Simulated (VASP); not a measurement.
# AgI: band edges against strain on one scale

AgI, interface, 64 atoms in the cell. PBE, strained superlattice; PAW potentials I, Ag (PBE set).

Units of each material: 4; Strain of each half: 0.01.

## Input

INCAR.step1:
```
SYSTEM = AgI
  PREC = Accurate
  ENCUT = 380
  EDIFF = 1E-7
  ISMEAR = 0
  SIGMA = 0.05
  ALGO = Normal
  LREAL = .False.
  LASPH = .True.
  NELM = 100
  LWAVE = .False.
  LCHARG = .False.
  IBRION = 2
  NSW = 30
  ISIF = 3
  EDIFFG = -0.005
  KPAR = 4
```

INCAR.step2, as INCAR.step1 but for:
```
- ENCUT = 380
- EDIFF = 1E-7
- IBRION = 2
- NSW = 30
- ISIF = 3
- EDIFFG = -0.005
+ ENCUT = 320
+ EDIFF = 1E-6
+ LVHAR = .True.
```

INCAR.step4, as INCAR.step2 but for:
```
+ NCORE = 2
```

KPOINTS.step1:
```
k-points
0
Gamma
  6 6 3
```

KPOINTS.step2:
```
k-points
0
Gamma
  4 6 4
```

KPOINTS.step4:
```
k-points
0
Gamma
  4 6 1
```

POSCAR.step1:
```
AgI
1.0
    4.5900000000      0.0000000000      0.0000000000
   -2.2950000000      3.9750566000      0.0000000000
    0.0000000000      0.0000000000      7.5200000000
I Ag
2 2
Direct
    0.3333333300      0.6666666700      0.5000000000
    0.6666666700      0.3333333300      0.0000000000
    0.3333333300      0.6666666700      0.1300000000
    0.6666666700      0.3333333300      0.6300000000
```

POSCAR.step2:
```
AgI
1.0
    7.6385817257      0.0000000000      0.0000000000
    0.0000000000      4.6689480161      0.0000000000
    0.0000000000      0.0000000000      8.0059866230
I Ag
4 4
Direct
    0.0023810240      0.5000000050      0.1666666650
    0.5023810240      0.0000000000      0.3333333350
    0.0023810240      0.0000000050      0.6666666650
    0.5023810240      0.4999999950      0.8333333350
    0.6276189760      0.5000000050      0.1666666650
    0.1276189760      0.0000000000      0.3333333350
    0.6276189760      0.0000000050      0.6666666650
    0.1276189760      0.4999999950      0.8333333350
```

POSCAR.step3:
```
AgI
1.0
    7.6385817257      0.0000000000      0.0000000000
    0.0000000000      4.6689480161      0.0000000000
    0.0000000000      0.0000000000      8.1677237265
I Ag
4 4
Direct
    0.0023810240      0.5000000050      0.1666666650
    0.5023810240      0.0000000000      0.3333333350
    0.0023810240      0.0000000050      0.6666666650
    0.5023810240      0.4999999950      0.8333333350
    0.6276189760      0.5000000050      0.1666666650
    0.1276189760      0.0000000000      0.3333333350
    0.6276189760      0.0000000050      0.6666666650
    0.1276189760      0.4999999950      0.8333333350
```

POSCAR.step4:
```
AgI
1.0
    7.6385817257      0.0000000000      0.0000000000
    0.0000000000      4.6689480161      0.0000000000
    0.0000000000      0.0000000000     64.6948413980
I Ag
32 32
Direct
    0.0023810240      0.5000000050      0.0206250000
    0.5023810240      0.0000000000      0.0412500000
    0.0023810240      0.0000000050      0.0825000000
    0.5023810240      0.4999999950      0.1031250000
    0.0023810240      0.5000000050      0.1443750000
    0.5023810240      0.0000000000      0.1650000000
    0.0023810240      0.0000000050      0.2062500000
    0.5023810240      0.4999999950      0.2268750000
    0.0023810240      0.5000000050      0.2681250000
    0.5023810240      0.0000000000      0.2887500000
    0.0023810240      0.0000000050      0.3300000000
    0.5023810240      0.4999999950      0.3506250000
    0.0023810240      0.5000000050      0.3918750000
    0.5023810240      0.0000000000      0.4125000000
    0.0023810240      0.0000000050      0.4537500000
    0.5023810240      0.4999999950      0.4743750000
    0.0023810240      0.5000000050      0.5160416660
    0.5023810240      0.0000000000      0.5370833340
    0.0023810240      0.0000000050      0.5791666660
    0.5023810240      0.4999999950      0.6002083340
    0.0023810240      0.5000000050      0.6422916660
    0.5023810240      0.0000000000      0.6633333340
    0.0023810240      0.0000000050      0.7054166660
    0.5023810240      0.4999999950      0.7264583340
    0.0023810240      0.5000000050      0.7685416660
    0.5023810240      0.0000000000      0.7895833340
    0.0023810240      0.0000000050      0.8316666660
    0.5023810240      0.4999999950      0.8527083340
    0.0023810240      0.5000000050      0.8947916660
    0.5023810240      0.0000000000      0.9158333340
    0.0023810240      0.0000000050      0.9579166660
    0.5023810240      0.4999999950      0.9789583340
    0.6276189760      0.5000000050      0.0206250000
    0.1276189760      0.0000000000      0.0412500000
    0.6276189760      0.0000000050      0.0825000000
    0.1276189760      0.4999999950      0.1031250000
    0.6276189760      0.5000000050      0.1443750000
    0.1276189760      0.0000000000      0.1650000000
    0.6276189760      0.0000000050      0.2062500000
    0.1276189760      0.4999999950      0.2268750000
    0.6276189760      0.5000000050      0.2681250000
    0.1276189760      0.0000000000      0.2887500000
    0.6276189760      0.0000000050      0.3300000000
    0.1276189760      0.4999999950      0.3506250000
    0.6276189760      0.5000000050      0.3918750000
    0.1276189760      0.0000000000      0.4125000000
    0.6276189760      0.0000000050      0.4537500000
    0.1276189760      0.4999999950      0.4743750000
    0.6276189760      0.5000000050      0.5160416660
    0.1276189760      0.0000000000      0.5370833340
    0.6276189760      0.0000000050      0.5791666660
    0.1276189760      0.4999999950      0.6002083340
    0.6276189760      0.5000000050      0.6422916660
    0.1276189760      0.0000000000      0.6633333340
    0.6276189760      0.0000000050      0.7054166660
    0.1276189760      0.4999999950      0.7264583340
    0.6276189760      0.5000000050      0.7685416660
    0.1276189760      0.0000000000      0.7895833340
    0.6276189760      0.0000000050      0.8316666660
    0.1276189760      0.4999999950      0.8527083340
    0.6276189760      0.5000000050      0.8947916660
    0.1276189760      0.0000000000      0.9158333340
    0.6276189760      0.0000000050      0.9579166660
    0.1276189760      0.4999999950      0.9789583340
```

Commands (each step's output is kept before the next begins):
```
cat potpaw_PBE.64/I/POTCAR potpaw_PBE.64/Ag/POTCAR > POTCAR
cp INCAR.step1 INCAR
cp KPOINTS.step1 KPOINTS
cp POSCAR.step1 POSCAR
mpirun -np 8 vasp_std > vasp.out
rm WAVECAR CHG
cp INCAR.step2 INCAR
cp KPOINTS.step2 KPOINTS
cp POSCAR.step2 POSCAR
mpirun -np 8 vasp_std > vasp.out
rm WAVECAR CHG
cp POSCAR.step3 POSCAR
mpirun -np 8 vasp_std > vasp.out
rm WAVECAR CHG
cp INCAR.step4 INCAR
cp KPOINTS.step4 KPOINTS
cp POSCAR.step4 POSCAR
mpirun -np 8 vasp_std > vasp.out
```

## Result

- Valence top per relative strain along the stack (eV): -1.80
- Conduction bottom per relative strain (eV): -1.26
- Valence top by core potentials (eV): -1.80

Limits: the edges are the highest filled and the lowest empty level on the mesh run, without spin-orbit coupling; the atoms keep their relative places in the strained layers; where strain splits an edge, another branch can lead in the pressed half than in the stretched one.

VASP 6.6.1 took 1915 s on 8 cores (Intel Xeon 6975P-C (Granite Rapids)), a shared host.
